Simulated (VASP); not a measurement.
All values below come from LDA (Ceperley-Alder, Perdew-Zunger), VASP's LDA PAW potentials (set 64) (plane waves; VASP 6.6.1).

A VASP calculation is set up with these files.

INCAR:
```
# general
SYSTEM  = BaSi
PREC    = Accurate
ENCUT   = 400
LREAL   = .False.
LASPH   = .True.

# electronic loop
EDIFF   = 1E-6
NELM    = 100
ALGO    = Normal
LMAXMIX = 4

# smearing
ISMEAR  = 1
SIGMA   = 0.1

# ions
IBRION  = 2
NSW     = 60
ISIF    = 3
EDIFFG  = -0.02

# output
LWAVE   = .False.
LCHARG  = .False.
```

### KPOINTS
```
Automatic
0
Gamma
 6 6 7
```

**POSCAR**
```
BaSi
1
    2.4453657193    -5.9830568112    -0.0000000000
    2.4453657193     5.9830568112     0.0000000000
    0.0000000000     0.0000000000     4.0545733841
Ba Si
2 2
Direct
  0.1425035938   0.8574964062   0.2500000000
  0.8574964062   0.1425035938   0.7500000000
  0.4426817621   0.5573182379   0.2500000000
  0.5573182379   0.4426817621   0.7500000000
```

POTCAR, in this order: Ba_sv Si (LDA.64 set). Program: vasp_std.

What VASP printed:

### OSZICAR
```
       N       E                     dE             d eps       ncg     rms          rms(c)
DAV:   1     0.141163096154E+03    0.14116E+03   -0.10558E+04  1872   0.108E+03
DAV:   2    -0.985275494826E+01   -0.15102E+03   -0.14860E+03  2628   0.215E+02
DAV:   3    -0.188434868733E+02   -0.89907E+01   -0.88841E+01  2510   0.543E+01
DAV:   4    -0.190657981929E+02   -0.22231E+00   -0.22178E+00  2822   0.763E+00
DAV:   5    -0.190690740523E+02   -0.32759E-02   -0.32746E-02  2518   0.830E-01    0.696E+00
DAV:   6    -0.184657418184E+02    0.60333E+00   -0.16943E+00  2112   0.491E+00    0.421E+00
DAV:   7    -0.183909890943E+02    0.74753E-01   -0.47427E-01  2922   0.272E+00    0.136E+00
DAV:   8    -0.183814832210E+02    0.95059E-02   -0.76656E-02  2124   0.113E+00    0.252E-01
DAV:   9    -0.183803283339E+02    0.11549E-02   -0.10768E-02  2178   0.455E-01    0.112E-01
DAV:  10    -0.183804066793E+02   -0.78345E-04   -0.78447E-04  2336   0.131E-01    0.427E-02
DAV:  11    -0.183804040400E+02    0.26393E-05   -0.79912E-05  2378   0.457E-02    0.959E-03
DAV:  12    -0.183804026426E+02    0.13975E-05   -0.14668E-05  1962   0.149E-02    0.565E-03
DAV:  13    -0.183804027314E+02   -0.88830E-07   -0.89831E-07  1320   0.545E-03
   1 F= -.18380403E+02 E0= -.18379906E+02  d E =-.183804E+02
       N       E                     dE             d eps       ncg     rms          rms(c)
DAV:   1    -0.183851766857E+02   -0.47740E-02   -0.16533E-01  1916   0.261E+00    0.294E-01
DAV:   2    -0.183825627247E+02    0.26140E-02   -0.68374E-03  2232   0.526E-01    0.148E-01
DAV:   3    -0.183814482700E+02    0.11145E-02   -0.40493E-03  2088   0.417E-01    0.384E-02
DAV:   4    -0.183814862568E+02   -0.37987E-04   -0.33706E-04  2816   0.838E-02    0.250E-02
DAV:   5    -0.183814944957E+02   -0.82388E-05   -0.31934E-05  2290   0.248E-02    0.120E-02
DAV:   6    -0.183814965351E+02   -0.20395E-05   -0.42346E-06  2136   0.133E-02    0.408E-03
DAV:   7    -0.183814960283E+02    0.50683E-06   -0.22879E-06  1402   0.864E-03
   2 F= -.18381496E+02 E0= -.18381022E+02  d E =-.109330E-02
       N       E                     dE             d eps       ncg     rms          rms(c)
DAV:   1    -0.183822444541E+02   -0.74792E-03   -0.28611E-02  1924   0.109E+00    0.122E-01
DAV:   2    -0.183817932542E+02    0.45120E-03   -0.11755E-03  2224   0.218E-01    0.615E-02
DAV:   3    -0.183816007032E+02    0.19255E-03   -0.70187E-04  2086   0.174E-01    0.161E-02
DAV:   4    -0.183816072992E+02   -0.65960E-05   -0.58773E-05  2776   0.351E-02    0.105E-02
DAV:   5    -0.183816087208E+02   -0.14216E-05   -0.54877E-06  1892   0.103E-02    0.508E-03
DAV:   6    -0.183816090814E+02   -0.36058E-06   -0.76347E-07  1066   0.607E-03
   3 F= -.18381609E+02 E0= -.18381147E+02  d E =-.120635E-02
       N       E                     dE             d eps       ncg     rms          rms(c)
DAV:   1    -0.183831660708E+02   -0.15574E-02   -0.83988E-02  1920   0.172E+00    0.150E-01
DAV:   2    -0.183824996987E+02    0.66637E-03   -0.18898E-03  2374   0.266E-01    0.825E-02
DAV:   3    -0.183821794680E+02    0.32023E-03   -0.10803E-03  2346   0.198E-01    0.173E-02
DAV:   4    -0.183821775243E+02    0.19437E-05   -0.56777E-05  2646   0.397E-02    0.133E-02
DAV:   5    -0.183821760343E+02    0.14900E-05   -0.79641E-06  1838   0.132E-02    0.705E-03
DAV:   6    -0.183821759217E+02    0.11256E-06   -0.23219E-06  1492   0.845E-03
   4 F= -.18382176E+02 E0= -.18381742E+02  d E =-.566840E-03
       N       E                     dE             d eps       ncg     rms          rms(c)
DAV:   1    -0.183831709674E+02   -0.99493E-03   -0.70249E-02  1920   0.157E+00    0.137E-01
DAV:   2    -0.183826120549E+02    0.55891E-03   -0.15783E-03  2376   0.243E-01    0.754E-02
DAV:   3    -0.183823439122E+02    0.26814E-03   -0.90590E-04  2340   0.181E-01    0.158E-02
DAV:   4    -0.183823422658E+02    0.16463E-05   -0.47738E-05  2640   0.363E-02    0.121E-02
DAV:   5    -0.183823410353E+02    0.12306E-05   -0.66372E-06  1854   0.120E-02    0.638E-03
DAV:   6    -0.183823409326E+02    0.10267E-06   -0.18158E-06  1280   0.762E-03
   5 F= -.18382341E+02 E0= -.18381933E+02  d E =-.731851E-03
       N       E                     dE             d eps       ncg     rms          rms(c)
DAV:   1    -0.183825219708E+02   -0.18094E-03   -0.69638E-03  1886   0.517E-01    0.555E-02
DAV:   2    -0.183824367222E+02    0.85249E-04   -0.29629E-04  2286   0.109E-01    0.256E-02
DAV:   3    -0.183824011843E+02    0.35538E-04   -0.10634E-04  2188   0.655E-02    0.617E-03
DAV:   4    -0.183824020989E+02   -0.91460E-06   -0.91474E-06  2852   0.136E-02
   6 F= -.18382402E+02 E0= -.18382006E+02  d E =-.611663E-04
```

### OUTCAR
```
------------------------ aborting loop because EDIFF is reached ----------------------------------------
  FORCE on cell =-STRESS in cart. coord.  units (eV):
  Direction    XX          YY          ZZ          XY          YZ          ZX
  --------------------------------------------------------------------------------------
  Total       -0.0138652     -0.0070682      0.0076749      0.0000000      0.0000000      0.0000000
  in kB       -0.1882703     -0.0959767      0.1042139      0.0000000      0.0000000      0.0000000
  external PRESSURE =      -0.0600110 kB  Pullay stress =       0.0000000 kB
  volume of cell :      117.99
      direct lattice vectors                 reciprocal lattice vectors
     2.461163712 -5.926870101  0.000000000     0.203155929 -0.084361559 -0.000000000
     2.461163712  5.926870101 -0.000000000     0.203155929  0.084361559  0.000000000
     0.000000000 -0.000000000  4.044446197     0.000000000  0.000000000  0.247252640
  FREE ENERGIE OF THE ION-ELECTRON SYSTEM (eV)
  ---------------------------------------------------
  free  energy   TOTEN  =       -18.3824020989 eV

  energy  without entropy=      -18.3812140789  energy(sigma->0) =      -18.38200609

 reached required accuracy - stopping structural energy minimisation
```
(Selected blocks of OUTCAR.)

CONTCAR:
```
BaSi
   1.00000000000000
     2.4611637121361949   -5.9268701009122768    0.0000000000000000
     2.4611637121361949    5.9268701009122768   -0.0000000000000000
     0.0000000000000000   -0.0000000000000000    4.0444461972219798
  Ba              Si
     2     2
Direct
     0.1426627610086383    0.8573372389913617    0.2500000000000000
     0.8573372389913617    0.1426627610086383    0.7500000000000000
     0.4421817841014352    0.5578182158985647    0.2500000000000000
     0.5578182158985647    0.4421817841014352    0.7500000000000000
```

OUTCAR:
```
 val. band max:        4.1533327007   @ k =  -0.3333   0.3333   0.1429

 cond. band min:       4.1864185995   @ k =  -0.1667   0.1667   0.2857


 Fermi energy:         4.1787191470

 k-point     1 :       0.0000    0.0000    0.0000
  band No.  band energies     occupation
      1     -23.7738      2.00000
      2     -23.6139      2.00000
      3      -9.5929      2.00000
      4      -9.1444      2.00000
      5      -8.9396      2.00000
      6      -8.8673      2.00000
      7      -8.6277      2.00000
      8      -8.5202      2.00000
      9      -5.2384      2.00000
     10      -0.7913      2.00000
     11       2.2137      2.00000
     12       2.4176      2.00000
     13       2.6418      2.00000
     14       3.3662      2.00000
     15       5.4798     -0.00000
     16       5.7441     -0.00000
     17       6.4157      0.00000
     18       6.8749      0.00000

 k-point     2 :       0.1667   -0.0000    0.0000
  band No.  band energies     occupation
      1     -23.7636      2.00000
      2     -23.6213      2.00000
      3      -9.5606      2.00000
      4      -9.2343      2.00000
      5      -9.0291      2.00000
      6      -8.8446      2.00000
      7      -8.6241      2.00000
      8      -8.5365      2.00000
      9      -5.0309      2.00000
     10      -0.6298      2.00000
     11       1.5329      2.00000
     12       2.3271      2.00000
     13       3.3926      2.00000
     14       3.5858      2.00000
     15       4.8731     -0.00000
     16       5.4832     -0.00000
     17       6.4576      0.00000
     18       6.7254      0.00000

 k-point     3 :       0.3333   -0.0000    0.0000
  band No.  band energies     occupation
      1     -23.7388      2.00000
      2     -23.6407      2.00000
      3      -9.5378      2.00000
      4      -9.4617      2.00000
      5      -9.0376      2.00000
      6      -8.7896      2.00000
      7      -8.6487      2.00000
      8      -8.5786      2.00000
      9      -4.7040      2.00000
...
```

Unless said otherwise, spin-orbit coupling is left out, though it shifts the bands of the heavy elements here.

The structure comes from a computed database's BaSi entry (Cmcm); how it stands against other phases isn't given here. This run relaxes it. Symmetry was kept, so distortions that lower it aren't found. The start is the result of an earlier pass.
